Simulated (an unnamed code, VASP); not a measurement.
**Sb2PN (CuAu-ordered zincblende type (invented)) in two plane-wave programs**

One calculation is typed for both programs; each brings its own data sets. How far apart do they land? The cell is generated by rule, not measured, and may not be a known phase. Of the first pair: The two relaxations start from unlike cells of this crystal (the structure described is the unnamed code's start), so only their ends are compared.

Calculated with the unnamed code; plane waves, with VASP 6.6.1 beside it; PBEsol.

### 1. Set-up

It takes space group P-4m2 (No. 115, tetragonal). The conventional cell has a = 3.772 Å, b = 3.772 Å, c = 5.335 Å, α = 90.00°, β = 90.00°, γ = 90.00°. N has 4 Sb at 2.31 Å nearest. Nearest to P lie 4 Sb at 2.31 Å. Nearest to Sb lie 2 N at 2.31 Å and 2 P at 2.31 Å. Farther neighbours and most contacts between anions are not listed.

### 2. The unnamed code: relaxation of cell and atoms, PBEsol, pair 1

The unnamed code runs on its default PAW (the set named soft_2) files.

The relaxed volume is the usual yardstick between codes: in a stiff, nearly cubic crystal its relative difference is about their pressure difference at one cell divided by the bulk modulus.

File input.yaml:

```yaml
crystal:
  lattice:
    - [3.77221, 0.0, 0.0]
    - [0.0, 3.77221, 0.0]
    - [0.0, 0.0, 5.33472]
  atoms:
    - { symbol: "N", position: [0.0, 0.0, 0.0] }
    - { symbol: P, position: [0.5, 0.5, 0.5] }
    - { symbol: Sb, position: [0.0, 0.5, 0.25] }
    - { symbol: Sb, position: [0.5, 0.0, 0.75] }
kpoints:
  mp_grid: { grid: [6, 6, 4] }
hamiltonian:
  xc: pbesol
scf:
  occupations: { method: gaussian, width: 0.1 }
output:
  forces: true
  stress: true
  eigenvalues: true
relax:
  adjacent_minimum: "off"
  f_tol: 0.05
  max_steps: 80
  cell: { stress_tol: 0.5 }
```

On the command line:

```console
> dft run input.yaml --threads 2 --pin off --max-ram 5120MiB --backend cpu --events-out ev --progress --plain --runs-dir out
```

Numbers of over 12 decimals in the logs are rounded to 6 here.

Log:

```text
The last accepted step is kept in <dir> (removed where the run ends without a failure and the disk answers)
Engine: dft, x86_64-unknown-linux-gnu
Pseudopotentials: kind: paw
Pseudopotential: N, paw, valence charge 5, recommended cutoff 420 eV (normal), N.paw
Pseudopotential: P, paw, valence charge 5, recommended cutoff 420 eV (normal), P.paw
Pseudopotential: Sb, paw, valence charge 15, recommended cutoff 420 eV (normal), Sb.paw
Functional definition: PBEsol
  exchange = pbesol_x
  correlation = pbesol_c
Crystal: 4 atoms, lattice volume = 75.911 Å³
Basis set: ecut = 420 eV, 1465 PW (Γ), exchange–correlation on 54×54×72 points (8 copies of the dense FFT grid, shifted against one another)
Bands: 24, of which v1, the nominal top of the filled ones, is band 20 counted from 1 (19 counted from 0)
Symmetry: 8 space group operations
Space group: P-4m2 (ITA 115), of the structure as read, at distance tolerance 4.2e-5 Å
k-points: 30 of 144 (time reversal used)
Non-local potential: N, projectors of the file, l = 0: 2, l = 1: 2, l = 2: 1
Non-local potential: P, projectors of the file, l = 0: 2, l = 1: 2, l = 2: 2
Non-local potential: Sb, projectors of the file, l = 0: 2, l = 1: 2, l = 2: 2, l = 3: 2
PAW form: soft (Blöchl's): semilocal exchange-correlation on the pseudo side does not see the compensation charge
PAW frozen core: N, regenerated for the run's functional, and the local potential with it (the file was generated under x = pbe(κ = 0.804, μ = 0.219515), c = pbe(β = 0.066725))
PAW frozen core: P, regenerated for the run's functional, and the local potential with it (the file was generated under x = pbe(κ = 0.804, μ = 0.219515), c = pbe(β = 0.066725))
PAW frozen core: Sb, regenerated for the run's functional, and the local potential with it (the file was generated under x = pbe(κ = 0.804, μ = 0.219515), c = pbe(β = 0.066725))
PAW one-centre angular grid: N, 110 points (default); XC on 64 Gauss nodes
PAW one-centre angular grid: P, 110 points (default); XC on 64 Gauss nodes
PAW one-centre angular grid: Sb, 590 points (default); XC on 64 Gauss nodes
Initial density: superposition of atomic densities (neutral atoms: chi_scale 0, normalization atom), corrected by the library's trained network
Initial wavefunctions: pseudopotential atomic-orbital guess
Functional: x = pbesol(κ = 0.804, μ = 0.123457), c = pbesol(β = 0.046)
SCF iter   1: F=—  HF=-13929.676363 eV  |F-HF|=—  |Δ(HF+E_count)|=         —  Δρ=1.54e-2  dr2=2.68e-1  ethr=1.77e-3  ⟨swp⟩=6.5  Hψ=3646  notcnv=0
preconditioner: auto → Kerker (q_TF=auto, 2.452 Å⁻¹)  [metal: Δε(μ)=0.087 eV  Ē_g=8.982 eV  σ=0.100 eV  W_gap=0.46  n_scr=20 (ndim 8)  ℏωp=19.1 eV  f_vac=0.003  D(μ)=2.26/eV (n_scr^D=14)]
SCF iter   2: F=—  HF=-13929.644028 eV  |F-HF|=—  |Δ(HF+E_count)|=   3.23e-2  Δρ=7.58e-3  dr2=7.11e-2  ethr=6.69e-4  ⟨swp⟩=1.9  Hψ=1027  notcnv=0
SCF iter   3: F=—  HF=-13929.633794 eV  |F-HF|=—  |Δ(HF+E_count)|=   1.02e-2  Δρ=1.31e-3  dr2=1.34e-3  ethr=1.78e-4  ⟨swp⟩=2.0  Hψ=944  notcnv=0  defer=1
SCF iter   4: F=—  HF=-13929.633818 eV  |F-HF|=—  |Δ(HF+E_count)|=   2.44e-5  Δρ=5.21e-4  dr2=2.14e-4  ethr=3.36e-6  ⟨swp⟩=3.4  Hψ=1558  notcnv=0  defer=1
SCF iter   5: F=—  HF=-13929.633781 eV  |F-HF|=—  |Δ(HF+E_count)|=   3.76e-5  Δρ=1.52e-4  dr2=2.82e-5  ethr=5.36e-7  ⟨swp⟩=3.0  Hψ=1428  notcnv=0  defer=1
SCF iter   6: F=—  HF=-13929.633798 eV  |F-HF|=—  |Δ(HF+E_count)|=   1.74e-5  Δρ=6.30e-5  dr2=5.47e-6  ethr=7.05e-8  ⟨swp⟩=2.0  Hψ=906  notcnv=0  defer=1
SCF iter   7: F=—  HF=-13929.633797 eV  |F-HF|=—  |Δ(HF+E_count)|=   5.18e-7  Δρ=9.66e-6  dr2=1.35e-7  ethr=1.37e-8  ⟨swp⟩=2.0  Hψ=857  notcnv=0  defer=1
SCF iter   8: F=-13929.633797 eV  HF=-13929.633797 eV  |F-HF|=3.40e-9  |Δ(HF+E_count)|=   1.31e-8  Δρ=2.53e-6  dr2=9.35e-9  ethr=2.50e-10  ⟨swp⟩=7.6  Hψ=3386  notcnv=0
SCF 1 converged in 8 iterations: F = -13929.633797 eV  dr2 = 9.35e-9
  greatest PAW one-centre occupation: 0.997 electrons in one spin orbital (limit 2), on the Sb atom at site 2 (counted from 0), in its partial waves of l = 2
relax step   1: F+E_penalty+E_count = -13929.63379738 eV  Δ(F+E_penalty+E_count) = +0.000e0 eV  max|allowed force component| = 4.444e0 eV/Å  Δτ_max = 0.0000 Å  P = +24.082 GPa  Ω = 75.911 Å³  (8 SCF iters, dr2 threshold 1.00e-7 eV, accepted)
[...]
relax step  11: F+E_penalty+E_count = -13932.25744793 eV  Δ(F+E_penalty+E_count) = -1.391e-2 eV  max|allowed force component| = 1.640e-2 eV/Å  Δτ_max = 0.0106 Å  P = +0.484 GPa  Ω = 85.704 Å³  energy of the carried Pulay correction = +3.572e-3 eV  (6 SCF iters, dr2 threshold 4.00e-7 eV, accepted)
[...]
relax step  12: F+E_penalty+E_count = -13932.25785589 eV  Δ(F+E_penalty+E_count) = -4.080e-4 eV  max|allowed force component| = 9.529e-3 eV/Å  Δτ_max = 0.0004 Å  P = -0.012 GPa  Ω = 86.375 Å³  energy of the carried Pulay correction = +3.181e-3 eV  (6 SCF iters, dr2 threshold 4.00e-7 eV, accepted)
[...]
relax step  13: F+E_penalty+E_count = -13932.26441793 eV  Δ(F+E_penalty+E_count) = -6.562e-3 eV  max|allowed force component| = 1.089e-2 eV/Å  Δτ_max = 0.0000 Å  P = +0.122 GPa  Ω = 86.375 Å³  stress off target by 4.63e-1 GPa  SCF on the basis re-selected at this cell (its energy is not comparable with the rows above)  (6 SCF iters)
basis re-selected at this cell: Δ(F+E_penalty+E_count) = -6.562e-3 eV, ΔP = +0.134 GPa vs the last step (what re-selecting the basis moved, of the pressure what is left beyond the Pulay correction that the steps carried, after the strain that the cell walked since its last selection, with what the two solves' SCF thresholds leave and, on support functions, any second-order correction that the steps lacked; it is no measure of the basis error at this ecutwfc). The dense FFT grid was sized anew with the basis: this SCF ran on 25×25×45 points, the steps before it on 27×27×40, so part of this shift can come from that change (see relax.cell in the input reference). [rest of the remark cut]
SCF converged after 6 iterations
Free energy (F): -13932.264418 eV
Harris-Foulkes:  -13932.264418 eV  (|F-HF|=9.46e-11)
Internal energy: -13932.259309 eV  (E = F + TS)
E sigma→0 (E₀):  -13932.261864 eV
Entropy (-TS):   -0.005109 eV (-1.277 meV/atom)
Fermi energy:    9.329557 eV
--- Per-component energies (eV) ---
  E_band       = -345.252909
  E_kinetic    = 609.500286
  E_local      = -3721.233557  (includes V_loc(G=0)·N_el)
  E_nonlocal   = 809.808366
  E_hartree    = 1648.898761
  E_xc         = -393.949853
  E_vxc        = -327.846107  (∫ρ·V_xc dr)
  E_paw        = -9674.755976  (= ΣΔE_a)
  E_vpaw       = -1013.279466  (= ΣTr[D̂ρ^β])
  E_aug_tail   = 0.000081  (compensation charges beyond the density's cutoff)
  E_ewald      = -3211.265326
  E_core_change = 0.737909  (= ΣΔE_core)
  E_smearing   = -0.005109  (= −TS)
  E_closure    = -0.000000  (closes the sum)
  Σ components = -13932.264418   (vs F -13932.264418, Δ=0.00e0)
--- Forces (eV/Å), atoms counted from 1 ---
  atom   1  N     -0.00000000    -0.00000000     0.00000000
  atom   2  P     -0.00000000     0.00000000     0.00000000
  atom   3  Sb     0.00000000     0.00000000    -0.01088888
  atom   4  Sb     0.00000000     0.00000000     0.01088888
  max |Σ_I F_I| component: 3.75e-16 eV/Å
--- Stress (GPa, compression-positive) ---
       -0.047749      -0.000000      -0.000000
       -0.000000      -0.047749      -0.000000
       -0.000000      -0.000000       0.462628
  P = ⅓ Tr σ = 0.1224 GPa (1.224 kbar)
--- Band table (eV; the first three rows and the last of 30) ---
  k-point 0: bands = [... 16 lower, 5.5639, 8.2448, 8.2448, 9.6355, 9.9907, 11.0165, 11.0165, 12.0730]
  k-point 1: bands = [... 16 lower, 6.5094, 7.9848, 7.9848, 9.1360, 10.4186, 11.5839, 11.5839, 11.8047]
  k-point 2: bands = [... 16 lower, 7.3851, 7.7629, 7.7629, 8.5246, 11.1322, 11.2027, 12.3863, 12.3863]
  k-point 29: bands = [... 16 lower, 4.1686, 4.1686, 9.1806, 9.1806, 9.4107, 9.8276, 10.3934, 10.5384]
--- Relaxed structure (11 steps of the walk, 11 accepted, 2 SCFs on fresh bases) ---
  F+E_penalty+E_count = -13932.26441793 eV   max|allowed force component| = 1.089e-2 eV/Å   (the final SCF, on the basis selected at the relaxed cell)
  cell:  # Å, volume = 86.3749 Å³
    - [3.612226, 0, 0]
    - [0, 3.612226, 0.0]
    - [0, 0.0, 6.619690]
  atoms:
    - { symbol: N, position: [0, 0, -1.6258805297905112e-19] }
    - { symbol: P, position: [0.500000, 0.500000, 0.5] }
    - { symbol: Sb, position: [0, 0.500000, 0.207305] }
    - { symbol: Sb, position: [0.500000, 0, 0.792695] }
```

Wall time 33 s (2 threads of Intel Xeon Platinum 8375C at 2.90GHz (Ice Lake), shared host); peak memory 0.44 GiB.

### 3. VASP: relaxation of cell and atoms, PBEsol, pair 1

Its own start cell and the same functional, mesh and smearing now go to VASP, with its own data sets.

Lines of VASP's logs that name or quote its potential files are left out.

File INCAR:

```
SYSTEM = Sb2PN
PREC = Accurate
ENCUT = 600
EDIFF = 1E-07
NELM = 120
ISMEAR = 0
SIGMA = 0.1
LREAL = .FALSE.
ALGO = Normal
GGA = PS
NBANDS = 16
LORBIT = 11
LWAVE = .FALSE.
LCHARG = .FALSE.
ISIF = 3
IBRION = 2
NSW = 80
EDIFFG = -0.005
LASPH = .TRUE.
GGA_COMPAT = .FALSE.
NELMIN = 4
KPAR = 2
```

File POSCAR:

```
Sb2PN
1.0
    3.5957179090      0.0000000000      0.0000000000
    0.0000000000      3.5957179090      0.0000000000
    0.0000000000      0.0000000000      6.6525847791
N P Sb
1 1 2
Direct
    0.0000000000      0.0000000000      0.0000000000
    0.5000000000      0.5000000000      0.5000000000
    0.0000000000      0.5000000000      0.2077352467
    0.5000000000      0.0000000000      0.7922647533
```

File KPOINTS:

```
Automatic mesh
0
Gamma
6 6 4
0 0 0
```

The projector-augmented-wave data sets are N, P and Sb (PBE family, release 64).

On the command line:

```console
> mpirun -np 2 vasp_std
```

Log:

```text
[banner, memory and clock lines left out]
running    2 mpi-ranks, on    1 nodes
 distrk:  each k-point on    1 cores,    2 groups
 distr:  one band on    1 cores,    1 groups

 POSCAR found type information on POSCAR N P Sb
 POSCAR found :  3 types and       4 ions
|                                                                             |
|               ----> ADVICE to this user running VASP <----                  |
|                                                                             |
|     You enforced a specific xc type in the INCAR file but a different       |
|     [... a line on the potential file left out ...]
|     I HOPE YOU KNOW WHAT YOU ARE DOING!                                     |
|                                                                             |

 LDA part: xc-table for (Slater+PW92), standard interpolation
 POSCAR, INCAR and KPOINTS ok, starting setup
 FFT: planning ... GRIDC
 FFT: planning ... GRID_SOFT
 FFT: planning ... GRID
 WAVECAR not read
 entering main loop
       N       E                     dE             d eps       ncg     rms          rms(c)
DAV:   1     0.971165993455E+02    0.97117E+02   -0.81666E+03   960   0.116E+03
DAV:   2    -0.136287164357E+02   -0.11075E+03   -0.10643E+03  1320   0.182E+02
DAV:   3    -0.227980589351E+02   -0.91693E+01   -0.90165E+01  1280   0.592E+01
DAV:   4    -0.229292234753E+02   -0.13116E+00   -0.13101E+00  1128   0.822E+00
DAV:   5    -0.229311195516E+02   -0.18961E-02   -0.18959E-02  1272   0.962E-01    0.919E+00
DAV:   6    -0.214706478157E+02    0.14605E+01   -0.10860E+01  1256   0.241E+01    0.652E+00
DAV:   7    -0.211190569238E+02    0.35159E+00   -0.24080E+00  1304   0.104E+01    0.284E+00
DAV:   8    -0.211180107604E+02    0.10462E-02   -0.31818E-01   992   0.348E+00    0.105E+00
DAV:   9    -0.211102534255E+02    0.77573E-02   -0.15295E-02  1208   0.894E-01    0.267E-01
DAV:  10    -0.211099529991E+02    0.30043E-03   -0.33967E-03  1280   0.452E-01    0.903E-02
DAV:  11    -0.211099823886E+02   -0.29389E-04   -0.24083E-04  1128   0.114E-01    0.265E-02
DAV:  12    -0.211099873974E+02   -0.50089E-05   -0.19196E-05  1304   0.295E-02    0.915E-03
DAV:  13    -0.211099873020E+02    0.95388E-07   -0.13793E-06  1088   0.864E-03    0.472E-03
DAV:  14    -0.211099872048E+02    0.97209E-07   -0.33633E-07  1136   0.392E-03
   1 F= -.21109987E+02 E0= -.21107711E+02  d E =-.211100E+02
[...]
2 F= -.21110087E+02 E0= -.21107790E+02  d E =-.994038E-04
[...]
3 F= -.21110103E+02 E0= -.21107811E+02  d E =-.115429E-03
[...]
4 F= -.21110150E+02 E0= -.21107897E+02  d E =-.477358E-04
[...]
5 F= -.21110211E+02 E0= -.21108030E+02  d E =-.108198E-03
[...]
6 F= -.21110212E+02 E0= -.21108176E+02  d E =-.109435E-03
[...]
7 F= -.21110232E+02 E0= -.21108123E+02  d E =-.129382E-03
 curvature:  -2.28 expect dE=-0.969E-04 dE for cont linesearch -0.374E-08
 trial: gam= 0.77957 g(F)=  0.389E-04 g(S)=  0.354E-05 ort = 0.325E-06 (trialstep = 0.129E+01)
 search vector abs. value=  0.820E-04
 bond charge predicted
       N       E                     dE             d eps       ncg     rms          rms(c)
DAV:   1    -0.211102733264E+02   -0.41242E-04   -0.20534E-03  1008   0.290E-01    0.255E-02
DAV:   2    -0.211102680350E+02    0.52914E-05   -0.90668E-05  1312   0.658E-02    0.130E-02
DAV:   3    -0.211102652221E+02    0.28129E-05   -0.64320E-06  1184   0.171E-02    0.586E-03
DAV:   4    -0.211102648171E+02    0.40501E-06   -0.17458E-06  1200   0.808E-03    0.170E-03
DAV:   5    -0.211102648654E+02   -0.48226E-07   -0.11601E-07   552   0.258E-03
   8 F= -.21110265E+02 E0= -.21108233E+02  d E =-.328499E-04
 trial-energy change:   -0.000033  1 .order   -0.000032   -0.000055   -0.000010
 step:   1.5387(harm=  1.5603)  dis= 0.00188  next Energy=   -21.110266 (dE=-0.338E-04)
 reached required accuracy - stopping structural energy minimisation
```

OUTCAR, selected parts (step 3):

```text
ion  position               nearest neighbor table
   1  0.000  0.000  0.000-   3 2.27   4 2.27   3 2.27   4 2.27
   2  0.500  0.500  0.500-   3 2.65   4 2.65   4 2.65   3 2.65
   3  0.000  0.500  0.208-   1 2.27   1 2.27   2 2.65   2 2.65   4 3.76   4 3.76   4 3.76   4 3.76

  LATTYP: Found a simple tetragonal cell.
 ALAT       =     3.5957179090
 C/A-ratio  =     1.8501409030

 Subroutine GETGRP returns: Found  8 space group operations
 (whereof  8 operations were pure point group operations)

The static configuration has the point symmetry D_2d.

 Found     30 irreducible k-points:

   k-points           NKPTS =     30   k-points in BZ     NKDIM =     30   number of bands    NBANDS=     16

   dimension x,y,z NGX =    30 NGY =   30 NGZ =   54
   dimension x,y,z NGXF=    60 NGYF=   60 NGZF=  108

   ENCUT  =  600.0 eV  44.10 Ry    6.64 a.u.   7.18  7.18 13.29*2*pi/ulx,y,z

   NELECT =      20.0000    total number of electrons

 k-points in reciprocal lattice and weights: Automatic mesh
   0.00000000  0.00000000  0.00000000       0.007
   0.16666667  0.00000000  0.00000000       0.028
   0.33333333  0.00000000  0.00000000       0.028
   0.50000000  0.00000000  0.00000000       0.014
   0.16666667  0.16666667  0.00000000       0.028
   0.33333333  0.16666667  0.00000000       0.056
   0.50000000  0.16666667  0.00000000       0.028
   0.33333333  0.33333333  0.00000000       0.028
   0.50000000  0.33333333  0.00000000       0.028
[...]
0.50000000  0.33333333  0.50000000       0.028
   0.50000000  0.50000000  0.50000000       0.007

 average (electrostatic) potential at core
       1 -62.6155       2 -81.7574       3 -86.2291       4 -86.2291

 E-fermi :   6.9297

 k-point     1 :       0.0000    0.0000    0.0000
  band No.  band energies     occupation
    ...
      5       2.7075      2.00000
      6       2.7075      2.00000
      7       3.0753      2.00000
      8       5.9395      2.00000
      9       5.9395      2.00000
     10       7.3057      0.00000
     11       7.6894      0.00000
     12       8.6699      0.00000
     13       8.6699      0.00000
     14       9.7744      0.00000
    ...

 k-point     2 :       0.1667    0.0000    0.0000
  band No.  band energies     occupation
    ...
      5       2.3821      2.00000
      6       2.8308      2.00000
      7       2.8889      2.00000
      8       4.9542      2.00000
      9       5.9928      2.00000
     10       7.3699      0.00000
     11       7.8897      0.00000
     12       8.5004      0.00000
     13       8.9138      0.00000
     14      10.6496      0.00000
    ...

 k-point     3 :       0.3333    0.0000    0.0000
  band No.  band energies     occupation
    ...
      6       2.0193      2.00000
      7       3.1013      2.00000
      8       5.1355      2.00000
      9       6.0889      2.00000
     10       6.8098      1.90993
     11       7.5634      0.00000
     12       9.3194      0.00000
     13       9.5638      0.00000
     14       9.5748      0.00000
     15      11.2497      0.00000
    ...

  Total        0.0019366      0.0019366     -0.0035824      0.0000000     -0.0000000      0.0000000
  in kB        0.0361163      0.0361163     -0.0668093      0.0000000     -0.0000000      0.0000000
  external PRESSURE =       0.0018078 kB  Pullay stress =       0.0000000 kB

  energy-cutoff  :      600.00
  volume of cell :       85.91
      direct lattice vectors                 reciprocal lattice vectors
     3.586813487  0.000000000  0.000000000     0.278798996  0.000000000  0.000000000
     0.000000000  3.586813487 -0.000000000     0.000000000  0.278798996 -0.000000000
     0.000000000  0.000000000  6.677836824     0.000000000  0.000000000  0.149749092

 POSITION                                       TOTAL-FORCE (eV/Angst)
 -----------------------------------------------------------------------------------
      0.00000      3.58681      6.67784         0.000000     -0.000000      0.000000
      1.79341      1.79341      3.33892         0.000000      0.000000      0.000000
      0.00000      1.79341      1.39028         0.000000      0.000000      0.003921
      1.79341      0.00000      5.28756         0.000000     -0.000000     -0.003921
 -----------------------------------------------------------------------------------
    total drift:                                0.000000     -0.000000     -0.000000

  FREE ENERGIE OF THE ION-ELECTRON SYSTEM (eV)
  ---------------------------------------------------
  free  energy   TOTEN  =       -21.1102648654 eV

  energy  without entropy=      -21.1062010089  energy(sigma->0) =      -21.10823294

 reached required accuracy - stopping structural energy minimisation

 total charge
# of ion       s       p       d       tot
------------------------------------------
    1        1.326   2.230   0.000   3.556
    2        1.126   1.300   0.000   2.426
    3        1.233   1.025   0.072   2.330
    4        1.233   1.025   0.072   2.330
--------------------------------------------------
tot          4.917   5.580   0.145  10.642

[... 3 further parts left out ...]
```

The k-mesh is coarse for a metal. The run keeps the 8 symmetry operations of its start, so it cannot find a distortion of lower symmetry.

### 4. Side by side

Known differences besides the potentials themselves: the data sets hold 40 valence electrons in the unnamed code (on its default PAW (the set named soft_2) files) and 20 in VASP; the cutoff is 420 eV in the unnamed code and 600 eV in VASP; the unnamed code makes its cores anew for this functional, VASP keeps those of its PBE data sets; the unnamed code adds a Pulay correction to the stress that steers its cell, VASP none. Total energies have different zeros and are not compared.

The two programs side by side:

```csv
quantity,unnamed code,VASP,difference
volume (Å³),86.37,85.91,+0.54 %
"edge a after relaxation, in the typed setting (Å)",3.612,3.587,+0.71 %
"edge c after relaxation, in the typed setting (Å)",6.620,6.678,-0.87 %
```

(Part 1 of 2 ends here.)

[Lines on the potential files, build, host, timing and source positions are cut from VASP's logs without a mark.]

[Logs are printed without paths, hosts, clocks, repeated set-up lines and the standing remarks that a program may print on its own settings, such as how far it seeks lower states.]

[Hosts, paths, dates, database ids (printed as entryN), source tags and the programs' standing remarks are cut or masked in the printed files.]

[VASP runs that did not converge can be left out without a line of their own.]
